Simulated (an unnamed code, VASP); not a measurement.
# CrTe (zincblende prototype): VASP beside the unnamed code, part 2 of 2

One calculation is typed for both programs; each brings its own data sets. How far apart do they land? The cell is invented: As first built, before any earlier steps moved the atoms or strained the cell (in the runner's words): zincblende prototype, lattice guessed from radii. It may not be a known or stable phase. The cell is taken from a series of runs on this material, whose earlier steps may have relaxed, scaled, displaced or heated it; both programs get it as it stands.

VASP 6.6.1 and the unnamed code.

So far: The structure; VASP: relaxation of cell and atoms, PBE, DFT+U.

## (3) the unnamed code: relaxation of cell and atoms, PBE, DFT+U

Level of this step: the unnamed code beside VASP: Kohn-Sham DFT, plane waves, PBE, DFT+U (unnamed code).

The unnamed code runs on its default PAW (the set named soft_2) files.

The same cell, functional, mesh and smearing now go to the unnamed code, which takes its cutoff from its data sets.

Input file input.yaml:

```yaml
crystal:
  lattice:
    - [0.0, 3.2447, 3.2447]
    - [3.2447, 0.0, 3.2447]
    - [3.2447, 3.2447, 0.0]
  atoms:
    - { symbol: Cr, position: [0.0, 0.0, 0.0], spin: 3.0 }
    - { symbol: Te, position: [0.25, 0.25, 0.25] }
magnetization:
  spin_polarized: true
kpoints:
  mp_grid: { grid: [6, 6, 6] }
hamiltonian:
  xc: pbe
  hubbard:
    sites: [{ species: Cr, l: d, u_eff: 4.02 }]
    projectors: ortho-atomic
scf:
  occupations: { method: fermi_dirac, width: 0.05 }
output: {}
relax:
  cell: {}
  max_steps: 40
```

Started as:

```
$ dft run input.yaml --threads 4 --pin off --max-ram 8192MiB --backend cpu --events-out ev --progress --plain --runs-dir out
```

Numbers of over 12 decimals in the logs are rounded to 6 here.

The program printed:

```text
Engine: dft, aarch64-unknown-linux-gnu
Pseudopotentials: kind: paw
Pseudopotential: Cr, paw, valence charge 14, recommended cutoff 420 eV (normal), Cr.paw
Pseudopotential: Te, paw, valence charge 16, recommended cutoff 420 eV (normal), Te.paw
Functional definition: PBE
  parameter kappa = 0.804
  parameter beta = 0.066725
  exchange = pbe_x(kappa = kappa, mu = beta*pi^2/3)
  correlation = pbe_c(beta = beta)
Crystal: 2 atoms, lattice volume = 68.321 Å³
Basis set: ecut = 420 eV, 1363 PW (Γ), exchange–correlation on 64×64×64 points (8 copies of the dense FFT grid, shifted against one another)
Bands: 21, of which v1, the nominal top of the filled ones, is band 15 counted from 1 (14 counted from 0)
Symmetry: 24 space group operations
Space group: F-43m (ITA 216), of the structure as read, at distance tolerance 4.1e-5 Å
Magnetic group: BNS 216.74 (UNI 1576), of the structure as read, at distance tolerance 4.1e-5 Å
k-points: 16 of 216 (time reversal used)
Non-local potential: Cr, projectors of the file, l = 0: 3, l = 1: 2, l = 2: 3, l = 3: 1
Non-local potential: Te, projectors of the file, l = 0: 2, l = 1: 2, l = 2: 2, l = 3: 2
PAW form: soft (Blöchl's): semilocal exchange-correlation on the pseudo side does not see the compensation charge
PAW one-centre angular grid: Cr, 590 points (default); XC on 64 Gauss nodes
PAW one-centre angular grid: Te, 590 points (default); XC on 64 Gauss nodes
Initial density: superposition of atomic densities (chi_scale 0.1, normalization cell)
Starting moments: Σ|m| = 3 μB on 1 of 2 sites
Initial wavefunctions: pseudopotential atomic-orbital guess
Functional: x = pbe(κ = 0.804, μ = 0.219515), c = pbe(β = 0.066725)
SCF iter   1: F=—  HF=-10355.654872 eV  |F-HF|=—  |Δ(HF+E_count)|=         —  Δρ=6.40e-2 (↑1.45e-2 ↓6.40e-2)  dr2=3.19e0  dr2_m=8.23e-1  M=4.000 μB ∫|m|=4.278 μB  β_m=1.00  ethr=3.10e-3  ⟨swp⟩=5.9  Hψ=3209  notcnv=0
preconditioner: auto → Kerker (q_TF=auto, 2.379 Å⁻¹)  [metal: Δε(μ)=0.084 eV  Ē_g=7.841 eV  σ=0.050 eV  W_gap=0.39  n_scr=14 (ndim 8)  ℏωp=15.6 eV  f_vac=0.078  D(μ)=1.86/eV (n_scr^D=14)]
spin=Collinear: Kerker preconditioning applied to the charge; magnetization (m = ρ↑ − ρ↓) channel mixes plain (no charge-response kernel on spin).
SCF iter   2: F=—  HF=-10355.588741 eV  |F-HF|=—  |Δ(HF+E_count)|=   6.61e-2  Δρ=2.14e-2 (↑1.26e-2 ↓2.14e-2)  dr2=3.93e-1  dr2_m=1.37e-1  M=4.000 μB ∫|m|=4.653 μB  β_m=1.00  ethr=3.10e-3  ⟨swp⟩=2.5  Hψ=1407  notcnv=0  defer=27
preconditioner: auto → none  [insulator: Δε(μ)=0.172 eV  Ē_g=8.005 eV  σ=0.050 eV  W_gap=0.69  n_scr=14 (ndim 8)  ℏωp=15.6 eV  f_vac=0.085  D(μ)=0.99/eV (n_scr^D=0)  ε∞_Penn≈4.8]
SCF iter   3: F=—  HF=-10355.722104 eV  |F-HF|=—  |Δ(HF+E_count)|=   1.33e-1  Δρ=9.99e-3 (↑9.99e-3 ↓6.62e-3)  dr2=5.03e-2  dr2_m=2.62e-2  M=4.000 μB ∫|m|=4.836 μB  β_m=1.00  ethr=1.31e-3  ⟨swp⟩=2.0  Hψ=929  notcnv=0  defer=29
SCF iter   4: F=—  HF=-10355.858011 eV  |F-HF|=—  |Δ(HF+E_count)|=   1.36e-1  Δρ=1.55e-3 (↑1.47e-3 ↓1.55e-3)  dr2=3.78e-3  dr2_m=3.20e-4  M=4.000 μB ∫|m|=4.887 μB  β_m=1.00  ethr=1.68e-4  ⟨swp⟩=2.6  Hψ=1291  notcnv=0  defer=29
SCF iter   5: F=—  HF=-10355.959714 eV  |F-HF|=—  |Δ(HF+E_count)|=   1.02e-1  Δρ=2.52e-3 (↑2.52e-3 ↓7.20e-4)  dr2=3.60e-3  dr2_m=1.55e-3  M=4.000 μB ∫|m|=4.935 μB  β_m=1.00  ethr=1.26e-5  ⟨swp⟩=2.0  Hψ=1241  notcnv=0  defer=29
SCF iter   6: F=—  HF=-10356.009890 eV  |F-HF|=—  |Δ(HF+E_count)|=   5.02e-2  Δρ=1.58e-3 (↑1.58e-3 ↓2.39e-4)  dr2=2.79e-3  dr2_m=3.13e-4  M=4.000 μB ∫|m|=4.954 μB  β_m=1.00  ethr=1.20e-5  ⟨swp⟩=1.5  Hψ=960  notcnv=0  defer=29
SCF iter   7: F=—  HF=-10356.037265 eV  |F-HF|=—  |Δ(HF+E_count)|=   2.74e-2  Δρ=4.79e-4 (↑4.79e-4 ↓1.81e-4)  dr2=1.80e-4  dr2_m=2.46e-5  M=4.000 μB ∫|m|=4.954 μB  β_m=0.30  ethr=9.31e-6  ⟨swp⟩=2.0  Hψ=1080  notcnv=0  defer=29
Mixer restart at iter 7: flushing history
spin-set hold released at iteration 7 (site moments contracting): the magnetisation degrees of freedom join the quasi-Newton model from the next iteration; the mixer history was flushed
SCF iter   8: F=—  HF=-10356.052294 eV  |F-HF|=—  |Δ(HF+E_count)|=   1.50e-2  Δρ=8.38e-4 (↑8.38e-4 ↓1.61e-4)  dr2=5.19e-4  dr2_m=1.44e-4  M=4.000 μB ∫|m|=4.969 μB  β_m=0.65  ethr=6.00e-7  ⟨swp⟩=2.0  Hψ=1070  notcnv=0  defer=29
SCF iter   9: F=—  HF=-10356.076263 eV  |F-HF|=—  |Δ(HF+E_count)|=   2.40e-2  Δρ=5.89e-3 (↑5.89e-3 ↓1.21e-3)  dr2=3.84e-2  dr2_m=3.62e-3  M=4.000 μB ∫|m|=4.944 μB  β_m=0.45  ethr=6.00e-7  ⟨swp⟩=3.5  Hψ=1884  notcnv=0  defer=29
[...]
SCF converged after 6 iterations
Magnetization: 4.0000 μB (17.0000 up, 13.0000 down)
Absolute magnetization: 4.9417 μB (∫|ρ↑−ρ↓|, with the PAW one-centre terms)
Spin contamination: 0.4009 ħ² per cell (⟨S²⟩ above its minimum at these occupations)
Per-site moments (μB) at R_I (Å): [(3.973164, 1.141654), (-0.329017, 1.141654)]
Free energy (F): -10356.083541 eV
Harris-Foulkes:  -10356.083541 eV  (|F-HF|=4.37e-11)
Internal energy: -10356.077032 eV  (E = F + TS)
E sigma→0 (E₀):  -10356.080287 eV
Entropy (-TS):   -0.006508 eV (-3.254 meV/atom)
Fermi energy:    6.309439 eV
--- Per-component energies (eV) ---
  E_band       = -600.885675
  E_kinetic    = 521.850176
[...]
E_closure    = -0.000000  (closes the sum)
  Σ components = -10356.083541   (vs F -10356.083541, Δ=0.00e0)
--- Forces (eV/Å), atoms counted from 1 ---
  atom   1  Cr    -0.00000000    -0.00000000    -0.00000000
  atom   2  Te    -0.00000000     0.00000000     0.00000000
  max |Σ_I F_I| component: 3.12e-17 eV/Å
--- Stress (GPa, compression-positive) ---
       -0.028438       0.000000       0.000000
        0.000000      -0.028438       0.000000
        0.000000       0.000000      -0.028438
  P = ⅓ Tr σ = -0.0284 GPa (-0.284 kbar)
Occupation matrices written to <dir>
--- The result so far, ahead of a search for a lower minimum behind the relaxation; the run's own can be another ---
--- Relaxed structure (3 steps of the walk, 3 accepted, 1 SCFs on fresh bases) ---
  F+E_penalty+E_count = -10356.08354071 eV   max|allowed force component| = 1.677e-17 eV/Å   (the final SCF, on the basis selected at the relaxed cell)
  cell:  # Å, volume = 65.2785 Å³
    - [0, 3.195803, 3.195803]
    - [3.195803, 0, 3.195803]
    - [3.195803, 3.195803, 0]
  atoms:
    - { symbol: Cr, position: [0, 0, 0] }
    - { symbol: Te, position: [0.250000, 0.250000, 0.250000] }
--- Search for a lower minimum behind the relaxation: the rows below count on from the relaxation's ---
[...]
preconditioner: auto → Kerker (q_TF=auto, 2.397 Å⁻¹)  [metal: Δε(μ)=0.087 eV  Ē_g=8.003 eV  σ=0.050 eV  W_gap=0.41  n_scr=14 (ndim 8)  ℏωp=15.9 eV  f_vac=0.060  D(μ)=1.73/eV (n_scr^D=14)]
spin=Collinear: Kerker preconditioning applied to the charge; magnetization (m = ρ↑ − ρ↓) channel mixes plain (no charge-response kernel on spin).
[...]
preconditioner: auto → none  [insulator: Δε(μ)=0.185 eV  Ē_g=8.223 eV  σ=0.050 eV  W_gap=0.72  n_scr=14 (ndim 8)  ℏωp=15.9 eV  f_vac=0.067  D(μ)=0.93/eV (n_scr^D=0)  ε∞_Penn≈4.7]
[...]
spin-set hold released at iteration 7 (site moments contracting): the magnetisation degrees of freedom join the quasi-Newton model from the next iteration; the mixer history was flushed
SCF iter   8: F=—  HF=-10356.069401 eV  |F-HF|=—  |Δ(HF+E_count)|=   1.37e-2  Δρ=6.62e-4 (↑6.62e-4 ↓1.28e-4)  dr2=3.05e-4  dr2_m=8.65e-5  M=4.000 μB ∫|m|=4.920 μB  β_m=0.65  ethr=3.95e-7  ⟨swp⟩=2.0  Hψ=1077  notcnv=0  defer=29
SCF iter   9: F=—  HF=-10356.087979 eV  |F-HF|=—  |Δ(HF+E_count)|=   1.86e-2  Δρ=4.40e-3 (↑4.40e-3 ↓9.54e-4)  dr2=2.06e-2  dr2_m=1.88e-3  M=4.000 μB ∫|m|=4.906 μB  β_m=0.45  ethr=3.95e-7  ⟨swp⟩=3.5  Hψ=1779  notcnv=0  defer=29
SCF iter  10: F=—  HF=-10356.083516 eV  |F-HF|=—  |Δ(HF+E_count)|=   4.46e-3  Δρ=3.70e-4 (↑3.70e-4 ↓2.22e-4)  dr2=2.54e-5  dr2_m=5.09e-5  M=4.000 μB ∫|m|=4.936 μB  β_m=0.70  ethr=3.95e-7  ⟨swp⟩=3.1  Hψ=1481  notcnv=0  defer=29
SCF iter  11: F=—  HF=-10356.083541 eV  |F-HF|=—  |Δ(HF+E_count)|=   2.44e-5  Δρ=2.07e-4 (↑2.07e-4 ↓5.51e-5)  dr2=1.93e-5  dr2_m=9.99e-6  M=4.000 μB ∫|m|=4.938 μB  β_m=0.85  ethr=8.47e-8  ⟨swp⟩=1.5  Hψ=749  notcnv=0  defer=29
iter 12 met the thresholds in force, and the SCF goes on: an eigenvalue changes by 0.91 meV, over its tolerance of 0.50 meV (output.eigenvalues, Limitations)
SCF iter  12: F=-10356.083541 eV  HF=-10356.083541 eV  |F-HF|=1.45e-8  |Δ(HF+E_count)|=   8.66e-8  Δρ=7.63e-6 (↑7.63e-6 ↓4.45e-6)  dr2=3.51e-8  dr2_m=1.80e-8  M=4.000 μB ∫|m|=4.938 μB  β_m=0.89  ethr=3.33e-10  ⟨swp⟩=2.5  Hψ=2086  notcnv=0
iter 13 met the thresholds in force, and the SCF goes on: an eigenvalue changes by 0.71 meV, over its tolerance of 0.50 meV (output.eigenvalues, Limitations)
SCF iter  13: F=-10356.083541 eV  HF=-10356.083541 eV  |F-HF|=1.32e-8  |Δ(HF+E_count)|=   5.24e-8  Δρ=2.88e-6 (↑1.68e-6 ↓2.88e-6)  dr2=1.67e-8  dr2_m=1.49e-9  M=4.000 μB ∫|m|=4.938 μB  β_m=1.00  ethr=1.17e-10  ⟨swp⟩=1.2  Hψ=1901  notcnv=0
Mixer restart at iter 13: flushing history
SCF iter  14: F=-10356.083541 eV  HF=-10356.083541 eV  |F-HF|=4.58e-8  |Δ(HF+E_count)|=   1.24e-8  Δρ=4.76e-6 (↑4.76e-6 ↓1.73e-6)  dr2=4.79e-8  dr2_m=2.29e-9  M=4.000 μB ∫|m|=4.938 μB  ethr=5.58e-11  ⟨swp⟩=1.3  Hψ=1824  notcnv=0
SCF 1 converged in 14 iterations: F = -10356.083541 eV  dr2 = 4.79e-8
SCF converged after 6 iterations
Magnetization: 4.0000 μB (17.0000 up, 13.0000 down)
Absolute magnetization: 4.9417 μB (∫|ρ↑−ρ↓|, with the PAW one-centre terms)
Spin contamination: 0.4009 ħ² per cell (⟨S²⟩ above its minimum at these occupations)
Per-site moments (μB) at R_I (Å): [(3.973164, 1.141654), (-0.329017, 1.141654)]
Free energy (F): -10356.083541 eV
Harris-Foulkes:  -10356.083541 eV  (|F-HF|=4.37e-11)
Internal energy: -10356.077032 eV  (E = F + TS)
E sigma→0 (E₀):  -10356.080287 eV
Entropy (-TS):   -0.006508 eV (-3.254 meV/atom)
Fermi energy:    6.309439 eV
--- Per-component energies (eV) ---
  E_band       = -600.885675
  E_kinetic    = 521.850176
  E_local      = -3599.527437  (includes V_loc(G=0)·N_el)
  E_nonlocal   = -222.395016
  E_hartree    = 1807.606533
  E_xc         = -260.622353
  E_vxc        = -277.714391  (∫ρ·V_xc dr)
  E_hubbard    = 1.012683  (on-site DFT+U / exact-exchange correction)
  E_vhub       = -7.740433  (the Hubbard potential's part of the band-sum identity)
  E_paw        = -5864.898392  (= ΣΔE_a)
  E_vpaw       = -630.571760  (= ΣTr[D̂ρ^β])
  E_aug_tail   = 0.000189  (compensation charges beyond the density's cutoff)
  E_ewald      = -2739.103414
  E_smearing   = -0.006508  (= −TS)
  E_closure    = -0.000000  (closes the sum)
  Σ components = -10356.083541   (vs F -10356.083541, Δ=0.00e0)
--- Forces (eV/Å), atoms counted from 1 ---
  atom   1  Cr    -0.00000000    -0.00000000    -0.00000000
  atom   2  Te    -0.00000000     0.00000000     0.00000000
  max |Σ_I F_I| component: 3.12e-17 eV/Å
--- Stress (GPa, compression-positive) ---
       -0.028438       0.000000       0.000000
        0.000000      -0.028438       0.000000
        0.000000       0.000000      -0.028438
  P = ⅓ Tr σ = -0.0284 GPa (-0.284 kbar)
--- Relaxed structure (3 steps of the walk, 3 accepted, 1 SCFs on fresh bases) ---
  F+E_penalty+E_count = -10356.08354071 eV   max|allowed force component| = 1.677e-17 eV/Å   (the final SCF, on the basis selected at the relaxed cell)
  cell:  # Å, volume = 65.2785 Å³
    - [0, 3.195803, 3.195803]
    - [3.195803, 0, 3.195803]
    - [3.195803, 3.195803, 0]
  atoms:
    - { symbol: Cr, position: [0, 0, 0] }
    - { symbol: Te, position: [0.250000, 0.250000, 0.250000] }
```

The job ended after 7.2 s (4 threads of Arm Neoverse V2, shared host; peak memory 0.41 GiB).

Reading the cycles: dr2 is the Hartree energy of the density residual (eV), the measure of convergence; HF is the Harris–Foulkes estimate of the energy, which meets the free energy F at convergence.

## (4) Side by side

Known differences besides the potentials themselves: U acts on the PAW sphere in VASP and on atomic orbitals in the unnamed code, so only states and trends compare; the data sets hold 30 valence electrons in the unnamed code (on its default PAW (the set named soft_2) files) and 18 in VASP; the cutoff is 420 eV in the unnamed code and 600 eV in VASP; site moments are counted in spheres of each program's own size. Total energies have different zeros and are not compared.

The two programs side by side:

| quantity | unnamed code | VASP | difference |
| --- | --- | --- | --- |
| volume (Å³) | 65.28 | 64.64 | +0.99 % |
| edge a after relaxation, in the typed setting (Å) | 4.519 | 4.505 | +0.33 % |
| total moment (μB) | 4.00 | 4.00 | 0.00 |
| moment on Cr1 (μB) | 3.97 | 4.03 | -0.05 |
| moment on Te2 (μB) | -0.33 | -0.30 | -0.03 |

## (5) Results

```
difference in volume (relaxation of cell and atoms, PBE, DFT+U) : 0.99 %
```

The difference in volume is 0.99 % (relaxation of cell and atoms, PBE, DFT+U). The data sets hold unlike numbers of valence electrons (30 in the unnamed code and 18 in VASP), so part of the differences may come from the potentials. How closely two codes agree says nothing of how well the functional describes the real material.

[Lines on the potential files, build, host, timing and source positions are cut from VASP's logs without a mark.]

[Logs are printed without paths, hosts, clocks, repeated set-up lines and the standing remarks that a program may print on its own settings, such as how far it seeks lower states.]

[Hosts, paths, dates, database ids (printed as entryN), source tags and the programs' standing remarks are cut or masked in the printed files.]

[VASP runs that did not converge can be left out without a line of their own.]
